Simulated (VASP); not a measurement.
# Si (a cell with a defect) in VASP: a series of runs, part 2 of 2

VASP 6.6.1. The steps go on from the part before.

## (3) Single point, PBE

The input, INCAR:

```
ALGO = Normal
EDIFF = 1E-6
ENCUT = 520
GGA = PE
ISIF = 2
ISMEAR = -1
LASPH = T
LCHARG = F
LREAL = Auto
LWAVE = F
NBANDS = 48
NELM = 60
PREC = Accurate
SIGMA = 0.02
```

The input, KPOINTS:

```
k-points
0
Gamma
  2 2 2
```

The input, POSCAR:

```
Si
1.0
    0.0000000000      5.4300000000      5.4300000000
    5.4300000000      0.0000000000      5.4300000000
    5.4300000000      5.4300000000      0.0000000000
Si
17
Direct
    0.0220945672     -0.0658498158      0.0222168508
    0.1068667587      0.1239879374      0.1069776243
   -0.0127161142      0.0113803867      0.5009820442
    0.1066967772      0.1240557090      0.6628776243
   -0.0071293738      0.4982630755     -0.0070210866
    0.1493465009      0.5523859116      0.1494536832
   -0.0071756906      0.4983106814      0.5165246777
    0.1178628913      0.6390914365      0.6218411602
    0.5008675875      0.0113825046     -0.0126103131
    0.6627561694      0.1240539595      0.1068138122
    0.5008282689      0.0114063536      0.5009494475
    0.6133134438      0.1604233886      0.6134211786
    0.5164168508      0.4983107735     -0.0070676796
    0.6217337937      0.6390940147      0.1179678637
    0.4890070902      0.5333814917      0.4891127993
    0.6217019337      0.6391271639      0.6218091160
    0.2890918969      0.1332600368      0.2891983425
```

Potentials or basis: VASP PAW PBE potentials, release 64 (Si).

Started as:

```console
> cat potpaw_PBE.64/Si/POTCAR > POTCAR
> mpirun -np 1 vasp_std > vasp.out
```

OUTCAR:

```text
EDIFF = 1E-6
   ENCUT = 520
   GGA = PE
   ISIF = 2
   ISMEAR = -1
   LASPH = T
   LREAL = Auto
   NELM = 60
   PREC = Accurate

 ion  position               nearest neighbor table
   1  0.022  0.934  0.022-  10 2.30   4 2.30   2 2.30   6 2.39
   2  0.107  0.124  0.107-   1 2.30   5 2.35  17 2.47   9 2.48   3 2.48
   3  0.987  0.011  0.501-   8 2.33  12 2.35  17 2.40   4 2.48   2 2.48
   4  0.107  0.124  0.663-   1 2.30   7 2.35  17 2.47   3 2.48  11 2.48
   5  0.993  0.498  0.993-  14 2.33   8 2.33   6 2.35   2 2.35
   6  0.149  0.552  0.149-   5 2.35  13 2.35   7 2.35   1 2.39  17 2.63
   7  0.993  0.498  0.517-  16 2.33   8 2.33   6 2.35   4 2.35
   8  0.118  0.639  0.622-  15 2.33   7 2.33   5 2.33   3 2.33
   9  0.501  0.011  0.987-  14 2.33  12 2.35  17 2.40  10 2.48   2 2.48
  10  0.663  0.124  0.107-   1 2.30  13 2.35  17 2.47   9 2.48  11 2.48
  11  0.501  0.011  0.501-  16 2.33  12 2.35  17 2.40   4 2.48  10 2.48
  12  0.613  0.160  0.613-  15 2.34   9 2.35   3 2.35  11 2.35
  13  0.516  0.498  0.993-  16 2.33  14 2.33   6 2.35  10 2.35
  14  0.622  0.639  0.118-  15 2.33  13 2.33   5 2.33   9 2.33
[... 208 lines left out ...]
  band No.  band energies     occupation
      1      -6.2292      2.00000
      2      -3.8631      2.00000
      3      -3.5935      2.00000
      4      -3.5932      2.00000
      5      -3.4015      2.00000
      6      -2.7141      2.00000
[... 381 lines left out ...]
     45      10.2861      0.00000
     46      10.4073      0.00000
 [bands above 46 left out]

------------------------ aborting loop because EDIFF is reached ----------------------------------------

  FORCE on cell =-STRESS in cart. coord.  units (eV):
  Direction    XX          YY          ZZ          XY          YZ          ZX
  --------------------------------------------------------------------------------------
  -------------------------------------------------------------------------------------
  Total        8.7104916      8.7212775      8.7114696      1.0560210      1.0573962     -1.0506632
  in kB       43.5836667     43.6376349     43.5885604      5.2838885      5.2907696     -5.2570806
  external PRESSURE =      43.6032873 kB  Pullay stress =       0.0000000 kB

 VOLUME and BASIS-vectors are now :
 -----------------------------------------------------------------------------
  energy-cutoff  :      520.00
  volume of cell :      320.21
      direct lattice vectors                 reciprocal lattice vectors
     0.000000000  5.430000000  5.430000000    -0.092081031  0.092081031  0.092081031
     5.430000000  0.000000000  5.430000000     0.092081031 -0.092081031  0.092081031
     5.430000000  5.430000000  0.000000000     0.092081031  0.092081031 -0.092081031

 POSITION                                       TOTAL-FORCE (eV/Angst)
 -----------------------------------------------------------------------------------
      5.19307      0.24061      5.19241        -0.006961      0.006346     -0.006334
      1.25414      1.16117      1.25354         0.002619     -0.008933      0.002554
      2.78213      8.08128      5.42275        -0.003178      0.002680      0.011183
      4.27305      4.17879      1.25299         0.008736     -0.001410      0.003267
      8.09744     10.78316      8.09686         0.000823      0.002044      0.000400
      3.81099      1.62248      3.81041        -0.009260      0.009545     -0.009397
[... 9 lines left out ...]
      6.84688      6.75226      6.84630        -0.001908     -0.002647     -0.001512
      2.29395      3.14012      2.29337         0.024299     -0.028014      0.024209
 -----------------------------------------------------------------------------------
    total drift:                               -0.005999      0.000540     -0.005869

  FREE ENERGIE OF THE ION-ELECTRON SYSTEM (eV)
  ---------------------------------------------------
  free  energy   TOTEN  =       -87.7162579970 eV

  energy  without entropy=      -87.7027743617  energy(sigma->0) =      -87.70951618
```

OSZICAR:

```text
N       E                     dE             d eps       ncg     rms          rms(c)
DAV:   1     0.162663971571E+03    0.16266E+03   -0.26015E+04   768   0.117E+03
DAV:   2    -0.748563984025E+02   -0.23752E+03   -0.22532E+03   936   0.171E+02
DAV:   3    -0.889537743405E+02   -0.14097E+02   -0.13783E+02  1000   0.369E+01
DAV:   4    -0.892521428278E+02   -0.29837E+00   -0.29702E+00   952   0.658E+00
DAV:   5    -0.892594576571E+02   -0.73148E-02   -0.73108E-02   968   0.982E-01    0.144E+01
DAV:   6    -0.881453430426E+02    0.11141E+01   -0.93155E-01   920   0.296E+00    0.877E+00
DAV:   7    -0.877077798160E+02    0.43756E+00   -0.10485E+00   888   0.312E+00    0.132E+00
DAV:   8    -0.877143315332E+02   -0.65517E-02   -0.81095E-02   960   0.101E+00    0.476E-01
DAV:   9    -0.877147682939E+02   -0.43676E-03   -0.97655E-03   896   0.342E-01    0.272E-01
DAV:  10    -0.877158461835E+02   -0.10779E-02   -0.22579E-03   920   0.164E-01    0.127E-01
DAV:  11    -0.877161984064E+02   -0.35222E-03   -0.40190E-04   896   0.738E-02    0.482E-02
DAV:  12    -0.877162536273E+02   -0.55221E-04   -0.74884E-05   904   0.324E-02    0.967E-03
DAV:  13    -0.877162575794E+02   -0.39521E-05   -0.62958E-06   944   0.913E-03    0.435E-03
DAV:  14    -0.877162579970E+02   -0.41762E-06   -0.51201E-07   568   0.272E-03
   1 F= -.87716258E+02 E0= -.87709516E+02  d E =-.134836E-01
```

Run time: 4.3 min. Hardware: 1 thread of Intel Xeon Platinum 8175M at 2.50GHz (Skylake/Cascade Lake), shared host; peak memory 0.46 GiB.

Results:

- Free energy: -87.7163 eV
- Pressure: 4.4 GPa
- Largest force: 0.044 eV/Å
- Band gap on the k mesh: zero (band 34 reaches 6.78 eV, above the bottom of band 35 at 6.73 eV)

Forces on the atoms (eV/Å):
```
Si  -0.007  0.006 -0.006
Si   0.003 -0.009  0.003
Si  -0.003  0.003  0.011
Si   0.009 -0.001  0.003
Si   0.001  0.002  0.000
Si  -0.009  0.010 -0.009
Si  -0.002  0.000  0.001
Si  -0.002  0.001  0.003
Si   0.012  0.002 -0.003
Si   0.003 -0.001  0.009
Si  -0.002 -0.010 -0.002
Si  -0.017  0.018 -0.018
Si   0.001  0.000 -0.002
Si   0.003  0.001 -0.001
Si  -0.011  0.010 -0.011
Si  -0.002 -0.003 -0.002
Si   0.024 -0.028  0.024
```

Caveat: the k points lie up to 0.50 Å⁻¹ apart.

## (4) Single point, PBE

The input, INCAR:

```
PREC = Accurate
ENCUT = 520
EDIFF = 1E-7
ISMEAR = -1
SIGMA = 0.02
LREAL = Auto
LASPH = T
NELM = 80
ALGO = Normal
ISIF = 2
LWAVE = F
LCHARG = F
GGA = PE
NBANDS = 48
```

The input, KPOINTS:

```
Automatic mesh
0
Gamma
  2 2 2
```

The input, POSCAR:

```
Si
1.0
    0.0000000000      5.4300000000      5.4300000000
    5.4300000000      0.0000000000      5.4300000000
    5.4300000000      5.4300000000      0.0000000000
Si
17
Direct
    0.0115860037     -0.0351014733      0.0119353591
    0.1240093923      0.1139604052      0.1242602210
   -0.0377253223      0.0013179558      0.5184004604
    0.1239913444      0.1139697974      0.6381294659
    0.0032200737      0.4861841621      0.0035073665
    0.1359728361      0.5918441068      0.1362684162
    0.0032105893      0.4861912523      0.5074415285
    0.1083789134      0.6271868324      0.6323923573
    0.5181027624      0.0011994475     -0.0375519337
    0.6377649171      0.1139271639      0.1243203499
    0.5180529466      0.0012238490      0.5185934622
    0.6026930018      0.1917928177      0.6029211786
    0.5071397790      0.4861427256      0.0035292818
    0.6321082873      0.6271014733      0.1087031308
    0.4752481584      0.5739757827      0.4755638122
    0.6320994475      0.6271206262      0.6324289134
    0.3354767035     -0.0064253223      0.3356348987
```

Started as:

```console
> cat potpaw_PBE.64/Si/POTCAR > POTCAR
> mpirun -np 1 vasp_std > vasp.out
```

Wall time 4.3 min (1 thread of Intel Xeon Platinum 8175M at 2.50GHz (Skylake/Cascade Lake), shared host); peak memory 0.47 GiB.

The run converged. Its results:

| Property | Result |
| --- | --- |
| Free energy | -87.7158 eV |
| Pressure | 4.4 GPa |
| Largest force | 0.055 eV/Å |
| Band gap on the k mesh | zero (band 34 reaches 6.77 eV, above the bottom of band 35 at 6.73 eV) |

Forces on the atoms (eV/Å):
```
Si   0.010 -0.010  0.010
Si   0.006  0.011  0.005
Si   0.007 -0.008 -0.005
Si  -0.012 -0.005  0.005
Si   0.001  0.001  0.000
Si   0.011 -0.009  0.010
Si  -0.001 -0.002  0.002
Si  -0.001  0.001  0.001
Si  -0.004 -0.006  0.007
Si   0.005 -0.005 -0.010
Si   0.006  0.005  0.008
Si   0.000  0.001 -0.001
Si   0.001  0.000 -0.002
Si   0.001  0.001 -0.001
Si   0.004 -0.006  0.007
Si  -0.001 -0.001 -0.002
Si  -0.032  0.031 -0.033
```

Stress tensor (GPa, compression positive):
```
 4.35  0.51 -0.51
 0.51  4.35  0.51
-0.51  0.51  4.36
```

Levels at points of the mesh, in eV from the Fermi level:
| k point | band 30 | band 31 | band 32 | band 33 | band 34 | band 35 | band 36 | band 37 | band 38 | band 39 |
| --- | --- | --- | --- | --- | --- | --- | --- | --- | --- | --- |
| (0.00, 0.00, 0.00) | -1.45 | -1.13 | -0.69 | -0.69 | -0.48 | -0.04 | -0.04 | 0.28 | 0.28 | 0.80 |
| (0.50, 0.00, 0.00) | -1.44 | -1.37 | -1.34 | -0.85 | -0.17 | 0.22 | 0.70 | 0.95 | 1.08 | 1.34 |
| (0.00, 0.50, 0.00) | -1.36 | -1.36 | -1.29 | -1.29 | -0.24 | 0.39 | 0.39 | 1.22 | 1.22 | 1.23 |
| (0.00, 0.00, 0.50) | -1.44 | -1.37 | -1.34 | -0.85 | -0.17 | 0.22 | 0.70 | 0.94 | 1.08 | 1.34 |
| (0.50, 0.50, 0.50) | -1.44 | -1.37 | -1.34 | -0.85 | -0.17 | 0.22 | 0.70 | 0.94 | 1.08 | 1.34 |
| (0.50, 0.50, 0.00) | -1.92 | -1.87 | -1.70 | -0.74 | 0.01 | 0.40 | 1.33 | 1.49 | 1.60 | 1.94 |
| (0.00, 0.50, 0.50) | -1.92 | -1.87 | -1.70 | -0.73 | 0.01 | 0.40 | 1.33 | 1.49 | 1.60 | 1.94 |
| (0.50, 0.00, 0.50) | -1.92 | -1.87 | -1.70 | -0.74 | 0.01 | 0.40 | 1.33 | 1.49 | 1.60 | 1.94 |

Caveat: the k points lie up to 0.50 Å⁻¹ apart.
